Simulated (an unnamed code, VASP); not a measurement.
# Cross-check of Zr2CCl2 (Zr2CCl2 MXene, 3 layers, AB) between VASP and the unnamed code, part 2 of 2

One calculation is typed for both programs; each brings its own data sets. How far apart do they land? Of the first pair: The structure shown is the start of the unnamed-code relaxation below; VASP solves that cell, so the two are compared at the walk's first step.

VASP 6.6.1 and the unnamed code.

So far: Set-up; the unnamed code: relaxation, PBE with D3(BJ).

### Step 3. VASP: single point, PBE with D3(BJ), start cell, pair 1

Level of this step: PBE with D3(BJ); plane waves and PAW (Cl, Zr_sv, C) (VASP).

The same cell, functional, mesh and smearing now go to VASP, with its own data sets.

Lines of VASP's logs that name or quote its potential files are left out.

INCAR

```
SYSTEM = Zr2CCl2
PREC = Accurate
ENCUT = 520
EDIFF = 1E-06
NELM = 120
ISMEAR = -1
SIGMA = 0.05
LREAL = .FALSE.
ALGO = Normal
GGA = PE
IVDW = 12
NBANDS = 78
LASPH = .TRUE.
LORBIT = 11
LWAVE = .FALSE.
LCHARG = .FALSE.
ISIF = 2
LDIPOL = .TRUE.
IDIPOL = 3
DIPOL = 0.5 0.5 0.5
LVHAR = .TRUE.
GGA_COMPAT = .FALSE.
NELMDL = -8
KPAR = 4
```

POSCAR

```
Zr2CCl2
1.0
    3.2890000000      0.0000000000      0.0000000000
   -1.6445000000      2.8483580000      0.0000000000
    0.0000000000      0.0000000000     80.1985160000
Cl Zr C
6 6 3
Direct
    0.3333332748      0.6666665496      0.3466398306
    0.6666667252      0.3333334504      0.4231105598
    0.6666667252      0.3333334504      0.4617646416
    0.0000000000      0.0000000000      0.5382353584
    0.3333332748      0.6666665496      0.5768894402
    0.6666667252      0.3333334504      0.6533601694
    0.6666667252      0.3333334504      0.3686934432
    0.3333332748      0.6666665496      0.4010569348
    0.0000000000      0.0000000000      0.4838182542
    0.6666667252      0.3333334504      0.5161817458
    0.6666667252      0.3333334504      0.5989430652
    0.3333332748      0.6666665496      0.6313065444
    0.0000000000      0.0000000000      0.3848751890
    0.3333332748      0.6666665496      0.5000000000
    0.0000000000      0.0000000000      0.6151247986
```

KPOINTS

```
Automatic mesh
0
Gamma
10 10 1
0 0 0
```

PAW data sets: Cl, Zr_sv and C (PBE family, release 64).

Launch:

```sh
$ mpirun -np 4 vasp_std
```

Numbers of over 12 decimals in the logs are rounded to 6 here.

The program printed:

```text
[banner, memory and clock lines left out]
running    4 mpi-ranks, on    1 nodes
 distrk:  each k-point on    1 cores,    4 groups
 distr:  one band on    1 cores,    1 groups

 POSCAR found type information on POSCAR ClZrC
 POSCAR found :  3 types and      15 ions
 LDA part: xc-table for (Slater+PW92), standard interpolation
|                                                                             |
|           W    W    AA    RRRRR   N    N  II  N    N   GGGG   !!!           |
|           W    W   A  A   R    R  NN   N  II  NN   N  G    G  !!!           |
|           W    W  A    A  R    R  N N  N  II  N N  N  G       !!!           |
|           W WW W  AAAAAA  RRRRR   N  N N  II  N  N N  G  GGG   !            |
|           WW  WW  A    A  R   R   N   NN  II  N   NN  G    G                |
|           W    W  A    A  R    R  N    N  II  N    N   GGGG   !!!           |
|                                                                             |
|     One of the lattice vectors is very long (>50 A), but AMIN is rather     |
|     large. This can spoil convergence since charge sloshing might occur     |
|     along the long lattice vector. If problems with convergence are         |
|     observed, try to decrease AMIN to a smaller value (e.g. 0.01).          |
|     Note: This warning only applies if the self-consistency cycle is        |
|     used.                                                                   |
|                                                                             |

 POSCAR, INCAR and KPOINTS ok, starting setup
 FFT: planning ... GRIDC
 FFT: planning ... GRID_SOFT
 FFT: planning ... GRID
 WAVECAR not read
 entering main loop
       N       E                     dE             d eps       ncg     rms          rms(c)
DAV:   1     0.133670456914E+04    0.13367E+04   -0.59001E+04  2608   0.135E+03
DAV:   2     0.347038475081E+02   -0.13020E+04   -0.12729E+04  2860   0.373E+02
DAV:   3    -0.115714653649E+03   -0.15042E+03   -0.14828E+03  2800   0.111E+02
DAV:   4    -0.128544833104E+03   -0.12830E+02   -0.12794E+02  3744   0.319E+01
DAV:   5    -0.129743242336E+03   -0.11984E+01   -0.11981E+01  3410   0.646E+00
DAV:   6    -0.129765281594E+03   -0.22039E-01   -0.22037E-01  3424   0.137E+00
DAV:   7    -0.129766353645E+03   -0.10721E-02   -0.10720E-02  3336   0.255E-01
DAV:   8    -0.129766399426E+03   -0.45780E-04   -0.45779E-04  3344   0.554E-02    0.504E+01
DAV:   9    -0.111023998723E+03    0.18742E+02   -0.95495E+01  2478   0.291E+01    0.201E+01
DAV:  10    -0.111477045087E+03   -0.45305E+00   -0.10895E+01  2986   0.935E+00    0.788E+00
DAV:  11    -0.113564572822E+03   -0.20875E+01   -0.47834E+00  2986   0.779E+00    0.525E+00
DAV:  12    -0.189282563157E+03   -0.75718E+02   -0.38672E+02  3312   0.218E+01    0.417E+01
DAV:  13    -0.115891064189E+03    0.73391E+02   -0.10034E+02  3044   0.147E+01    0.736E+00
DAV:  14    -0.112324945205E+03    0.35661E+01   -0.14014E+01  2674   0.781E+00    0.368E+00
[...]
DAV:  32    -0.111322368415E+03   -0.24549E-04   -0.20942E-06  2076   0.362E-03    0.346E-03
DAV:  33    -0.111322376612E+03   -0.81971E-05   -0.17683E-07  1582   0.149E-03    0.300E-03
DAV:  34    -0.111322390805E+03   -0.14193E-04   -0.42060E-07  1654   0.223E-03    0.215E-03
DAV:  35    -0.111322397922E+03   -0.71168E-05   -0.36886E-07  1598   0.169E-03    0.168E-03
DAV:  36    -0.111322399636E+03   -0.17143E-05   -0.93681E-08  1398   0.902E-04    0.159E-03
DAV:  37    -0.111322402791E+03   -0.31549E-05   -0.79277E-08  1478   0.936E-04    0.131E-03
DAV:  38    -0.111322407015E+03   -0.42242E-05   -0.13728E-07  1542   0.126E-03    0.955E-04
DAV:  39    -0.111322407725E+03   -0.70968E-06   -0.64795E-08  1390   0.673E-04
   1 F= -.11638303E+03 E0= -.11637126E+03  d E =-.235405E-01
```

OUTCAR, selected parts (step 3):

```text
ion  position               nearest neighbor table
   1  0.333  0.667  0.347-   7 2.59   7 2.59   7 2.60
   2  0.667  0.333  0.423-   8 2.60   8 2.60   8 2.60
   3  0.667  0.333  0.462-   9 2.59   9 2.59   9 2.59
   4  0.000  0.000  0.538-  10 2.59  10 2.59  10 2.59
   5  0.333  0.667  0.577-  11 2.60  11 2.60  11 2.60
   6  0.667  0.333  0.653-  12 2.60  12 2.60  12 2.60
   7  0.667  0.333  0.369-  13 2.30  13 2.30  13 2.30   1 2.59   1 2.59   1 2.60   8 3.22   8 3.22
                             8 3.22
   8  0.333  0.667  0.401-  13 2.30  13 2.30  13 2.30   2 2.60   2 2.60   2 2.60   7 3.22   7 3.22
                             7 3.22
   9  0.000  0.000  0.484-  14 2.30  14 2.30  14 2.30   3 2.59   3 2.59   3 2.59  10 3.22  10 3.22
                            10 3.22
  10  0.667  0.333  0.516-  14 2.30  14 2.30  14 2.30   4 2.59   4 2.59   4 2.59   9 3.22   9 3.22
                             9 3.22
  11  0.667  0.333  0.599-  15 2.30  15 2.30  15 2.30   5 2.60   5 2.60   5 2.60  12 3.22  12 3.22
                            12 3.22
  12  0.333  0.667  0.631-  15 2.30  15 2.30  15 2.30   6 2.60   6 2.60   6 2.60  11 3.22  11 3.22
                            11 3.22
  13  0.000  0.000  0.385-   7 2.30   8 2.30   7 2.30   7 2.30   8 2.30   8 2.30
  14  0.333  0.667  0.500-  10 2.30  10 2.30   9 2.30   9 2.30   9 2.30  10 2.30
  15  0.000  0.000  0.615-  11 2.30  11 2.30  11 2.30  12 2.30  12 2.30  12 2.30

  LATTYP: Found a hexagonal cell.
 ALAT       =     3.2890000000
 C/A-ratio  =    24.3838601399

 Subroutine GETGRP returns: Found  6 space group operations
 (whereof  6 operations were pure point group operations)

The static configuration has the point symmetry C_3v.

 Found     14 irreducible k-points:

   k-points           NKPTS =     14   k-points in BZ     NKDIM =     14   number of bands    NBANDS=     78

   dimension x,y,z NGX =    24 NGY =   24 NGZ =  600
   dimension x,y,z NGXF=    48 NGYF=   48 NGZF= 1200

   ENCUT  =  520.0 eV  38.22 Ry    6.18 a.u.   6.12  6.12149.12*2*pi/ulx,y,z

   NELECT =     126.0000    total number of electrons

 k-points in reciprocal lattice and weights: Automatic mesh
   0.00000000  0.00000000  0.00000000       0.010
   0.10000000 -0.00000000  0.00000000       0.060
   0.20000000 -0.00000000  0.00000000       0.060
   0.30000000  0.00000000  0.00000000       0.060
   0.40000000 -0.00000000  0.00000000       0.060
   0.50000000 -0.00000000  0.00000000       0.030
   0.10000000  0.10000000  0.00000000       0.060
   0.20000000  0.10000000  0.00000000       0.120
   0.30000000  0.10000000  0.00000000       0.120
[...]
0.40000000  0.20000000  0.00000000       0.060
   0.30000000  0.30000000  0.00000000       0.060

 dipolmoment           0.000000      0.000000      0.000218 electrons x Angstroem

 average (electrostatic) potential at core
       1 -97.2521       2 -97.2721       3 -97.2746       4 -97.2680       5 -97.2621
       6 -97.2480       7 -83.7115       8 -83.7113       9 -83.7149      10 -83.7168
      11 -83.7090      12 -83.7073      13 -54.1091      14 -54.1137      15 -54.1050

 E-fermi :   0.2347

 k-point     1 :       0.0000    0.0000    0.0000
  band No.  band energies     occupation
    ...
     59      -2.0531      2.00000
     60      -2.0531      2.00000
     61      -0.0938      1.99720
     62      -0.0070      1.98423
     63       0.0845      1.90562
     64       0.6237      0.00084
     65       0.6237      0.00084
     66       0.6309      0.00072
     67       0.6309      0.00072
     68       0.6338      0.00068
    ...

 k-point     2 :       0.1000   -0.0000    0.0000
  band No.  band energies     occupation
    ...
     59      -2.1629      2.00000
     60      -2.1535      2.00000
     61      -0.0493      1.99319
     62       0.0119      1.97705
     63       0.0658      1.93410
     64       0.3899      0.08591
     65       0.4346      0.03605
     66       0.4871      0.01278
     67       0.8524      0.00001
     68       0.8614      0.00001
    ...

 k-point     3 :       0.2000   -0.0000    0.0000
  band No.  band energies     occupation
    ...
     59      -2.2842      2.00000
     60      -2.2772      2.00000
     61      -0.6915      2.00000
     62      -0.6660      2.00000
     63      -0.6459      2.00000
     64       0.7580      0.00006
     65       0.8489      0.00001
     66       0.9584      0.00000
     67       1.4761      0.00000
     68       1.4871      0.00000
    ...

 Edisp (eV)   -5.06063

  Total      11.56836    11.56837    -1.45743     0.00000     0.00000     0.00000
  in kB      24.66935    24.66936    -3.10794     0.00000     0.00000     0.00000
  external pressure =       15.41 kB  Pullay stress =        0.00 kB

  energy-cutoff  :      520.00
  volume of cell :      751.32
      direct lattice vectors                 reciprocal lattice vectors
     3.289000000  0.000000000  0.000000000     0.304043782  0.175539732  0.000000000
    -1.644500000  2.848358000  0.000000000     0.000000000  0.351079464  0.000000000
     0.000000000  0.000000000 80.198516000     0.000000000  0.000000000  0.012469059

 POSITION                                       TOTAL-FORCE (eV/Angst)
 -----------------------------------------------------------------------------------
     -0.00000      1.89890     27.80000        -0.000000      0.000000     -0.632843
      1.64450      0.94945     33.93284        -0.000000     -0.000000      0.328789
      1.64450      0.94945     37.03284        -0.000000     -0.000000     -0.326740
      0.00000      0.00000     43.16568         0.000000     -0.000000      0.582892
     -0.00000      1.89890     46.26568        -0.000000     -0.000000     -0.587028
      1.64450      0.94945     52.39852         0.000000     -0.000000      0.634194
      1.64450      0.94945     29.56867        -0.000000     -0.000000      1.696820
     -0.00000      1.89890     32.16417        -0.000000      0.000000     -1.645531
      0.00000      0.00000     38.80151         0.000000     -0.000000      1.661830
      1.64450      0.94945     41.39701         0.000000      0.000000     -1.649288
      1.64450      0.94945     48.03434         0.000000     -0.000000      1.630639
     -0.00000      1.89890     50.62985        -0.000000     -0.000000     -1.693633
      0.00000      0.00000     30.86642         0.000000     -0.000000     -0.001224
     -0.00000      1.89890     40.09926         0.000000      0.000000      0.006036
      0.00000      0.00000     49.33210         0.000000     -0.000000     -0.004914
 -----------------------------------------------------------------------------------
    total drift:                               -0.000000     -0.000786      0.000669

  FREE ENERGIE OF THE ION-ELECTRON SYSTEM (eV)
  ---------------------------------------------------
  free  energy   TOTEN  =      -116.3830346344 eV

  energy  without entropy=     -116.3594941133  energy(sigma->0) =     -116.37126437

 vacuum level on the upper side and lower side of the slab         4.270         4.265

 total charge
# of ion       s       p       d       tot
------------------------------------------
    1        1.604   3.567   0.000   5.171
    2        1.606   3.569   0.000   5.174
    3        1.606   3.569   0.000   5.174
    4        1.604   3.568   0.000   5.172
    5        1.604   3.568   0.000   5.172
    6        1.604   3.567   0.000   5.171
    7        2.165   6.015   1.713   9.893
    8        2.165   6.015   1.714   9.894
    9        2.165   6.015   1.714   9.894
   10        2.165   6.015   1.714   9.894
   11        2.165   6.015   1.714   9.894
   12        2.165   6.015   1.713   9.893
   13        0.878   1.511   0.000   2.389
   14        0.878   1.511   0.000   2.389
   15        0.878   1.511   0.000   2.389
--------------------------------------------------
tot         25.253  62.029  10.283  97.564

[... 3 further parts left out ...]
```

### Step 4. Differences

Known differences besides the potentials themselves: the unnamed code cuts the interaction across the vacuum, VASP repeats the sheet with a dipole correction (LDIPOL); the cutoff is 420 eV in the unnamed code and 520 eV in VASP. Total energies have different zeros and are not compared.

Forces on 9 of the 15 atoms, those with the largest forces and the largest differences (eV/Å; atoms numbered as in POSCAR):

```
atom       unnamed x, y, z          VASP x, y, z
 Cl2   0.000, 0.000, 0.318   0.000, 0.000, 0.329
 Cl3  0.000, 0.000, -0.316  0.000, 0.000, -0.327
 Cl6   0.000, 0.000, 0.623   0.000, 0.000, 0.634
 Zr7   0.000, 0.000, 1.703   0.000, 0.000, 1.697
 Zr8  0.000, 0.000, -1.651  0.000, 0.000, -1.646
 Zr9   0.000, 0.000, 1.667   0.000, 0.000, 1.662
Zr10  0.000, 0.000, -1.655  0.000, 0.000, -1.649
Zr11   0.000, 0.000, 1.636   0.000, 0.000, 1.631
Zr12  0.000, 0.000, -1.699  0.000, 0.000, -1.694
```

The forces differ by 4.4 meV/Å r.m.s., which is 0.7 % of the r.m.s. force of 0.638 eV/Å (both taken over all components). Where the cell holds vacuum, a pressure given here is an average over it and none of the material.

### Step 5. The unnamed code: relaxation, PBE with D3(BJ)

This run makes the geometry at which the two programs are then compared.

The structure compared here is the end of the unnamed-code relaxation.

This is the run of step 2 again, met here at its other cell.

### Step 6. VASP: single point, PBE with D3(BJ), relaxed cell, pair 2

The same cell, functional, mesh and smearing now go to VASP, with its own data sets.

INCAR is that of step 3.

POSCAR

```
Zr2CCl2
1.0
    3.4071252078      0.0000000000      0.0000000000
   -1.7035626039      2.9506569839      0.0000000000
    0.0000000000      0.0000000000     80.1985155440
Cl Zr C
6 6 3
Direct
    0.3333333333      0.6666666667      0.3472268283
    0.6666666667      0.3333333333      0.4216473116
    0.6666666667      0.3333333333      0.4646633906
    0.0000000000      0.0000000000      0.5389716537
    0.3333333333      0.6666666667      0.5765508249
    0.6666666667      0.3333333333      0.6509397855
    0.6666666667      0.3333333333      0.3695042377
    0.3333333333      0.6666666667      0.3994412033
    0.0000000000      0.0000000000      0.4868709799
    0.6666666667      0.3333333333      0.5167952940
    0.6666666667      0.3333333333      0.5987274482
    0.3333333333      0.6666666667      0.6286610280
    0.0000000000      0.0000000000      0.3844666165
    0.3333333333      0.6666666667      0.5018323568
    0.0000000000      0.0000000000      0.6137010408
```

KPOINTS is that of step 3.

Launch:

```sh
$ mpirun -np 4 vasp_std
```

The program printed:

```text
[banner, memory and clock lines left out]
running    4 mpi-ranks, on    1 nodes
[...]
LDA part: xc-table for (Slater+PW92), standard interpolation
 [... a notice as in an earlier step ...]

 POSCAR, INCAR and KPOINTS ok, starting setup
[...]
entering main loop
       N       E                     dE             d eps       ncg     rms          rms(c)
DAV:   1     0.132267339715E+04    0.13227E+04   -0.58388E+04  2624   0.134E+03
DAV:   2     0.355942485367E+02   -0.12871E+04   -0.12603E+04  2880   0.366E+02
DAV:   3    -0.116839476729E+03   -0.15243E+03   -0.15054E+03  2802   0.111E+02
DAV:   4    -0.129612119189E+03   -0.12773E+02   -0.12738E+02  3688   0.319E+01
[...]
DAV: 103    -0.112428269749E+03    0.12961E-04   -0.35770E-05  2416   0.178E-02    0.208E-02
DAV: 104    -0.112428271716E+03   -0.19663E-05   -0.73546E-06  2246   0.872E-03    0.146E-02
DAV: 105    -0.112428272340E+03   -0.62468E-06   -0.17932E-06  1694   0.467E-03
   1 F= -.11719313E+03 E0= -.11717893E+03  d E =-.284019E-01
```

Hardware: 4 MPI ranks of AMD EPYC 9R45 (Zen 5), shared host.

From OUTCAR (step 6):

```text
 Edisp (eV)   -4.76485

  Total       0.02881     0.02881     0.07913     0.00000     0.00000     0.00000
  in kB       0.05726     0.05726     0.15724     0.00000     0.00000     0.00000
  external pressure =        0.09 kB  Pullay stress =        0.00 kB

 POSITION                                       TOTAL-FORCE (eV/Angst)
 -----------------------------------------------------------------------------------
     -0.00000      1.96710     27.84708        -0.000000      0.000000     -0.008478
      1.70356      0.98355     33.81549        -0.000000     -0.000000      0.009901
      1.70356      0.98355     37.26531         0.000000     -0.000000     -0.009933
      0.00000      0.00000     43.22473         0.000000     -0.000000      0.009893
     -0.00000      1.96710     46.23852        -0.000000     -0.000000     -0.009444
      1.70356      0.98355     52.20440        -0.000000     -0.000000      0.008126
      1.70356      0.98355     29.63369         0.000000      0.000000     -0.010121
     -0.00000      1.96710     32.03459        -0.000000      0.000000      0.007317
      0.00000      0.00000     39.04633         0.000000     -0.000000     -0.008791
      1.70356      0.98355     41.44622         0.000000     -0.000000      0.008325
      1.70356      0.98355     48.01705        -0.000000     -0.000000     -0.007423
     -0.00000      1.96710     50.41768         0.000000      0.000000      0.010570
      0.00000      0.00000     30.83365         0.000000     -0.000000      0.002117
     -0.00000      1.96710     40.24621        -0.000000     -0.000000      0.000120
      0.00000      0.00000     49.21791         0.000000     -0.000000     -0.002180
 -----------------------------------------------------------------------------------
    total drift:                               -0.000001      0.000000     -0.000134

  FREE ENERGIE OF THE ION-ELECTRON SYSTEM (eV)
  ---------------------------------------------------
  free  energy   TOTEN  =      -117.1931267970 eV

  energy  without entropy=     -117.1647248652  energy(sigma->0) =     -117.17892583

[... 1 part as in an earlier step ...]

[... 2 further parts left out ...]
[key lines of the parts left out:]
E-fermi :  -0.1397
```

### Step 7. Side by side

The largest component of a force difference here is 10 meV/Å. Where the cell holds vacuum, a pressure given here is an average over it and none of the material.

### Step 8. Summary of results

```
r.m.s. force difference (single point, PBE with D3(BJ), start cell, pair 1)   : 0.69 % of the r.m.s. force
r.m.s. force difference (single point, PBE with D3(BJ), relaxed cell, pair 2) : 4.6 meV/Å
```

In words: The r.m.s. force difference is 4.6 meV/Å (single point, PBE with D3(BJ), relaxed cell, pair 2), within the 12 meV/Å picked in this series as the mark of a large difference. Such differences can come from data sets, numerical settings and the points named under the comparisons, not from the functional's error against experiment.

[Lines on the potential files, build, host, timing and source positions are cut from VASP's logs without a mark.]

[Logs are printed without paths, hosts, clocks, repeated set-up lines and the standing remarks that a program may print on its own settings, such as how far it seeks lower states.]

[Hosts, paths, dates, database ids (printed as entryN), source tags and the programs' standing remarks are cut or masked in the printed files.]

[VASP runs that did not converge can be left out without a line of their own.]
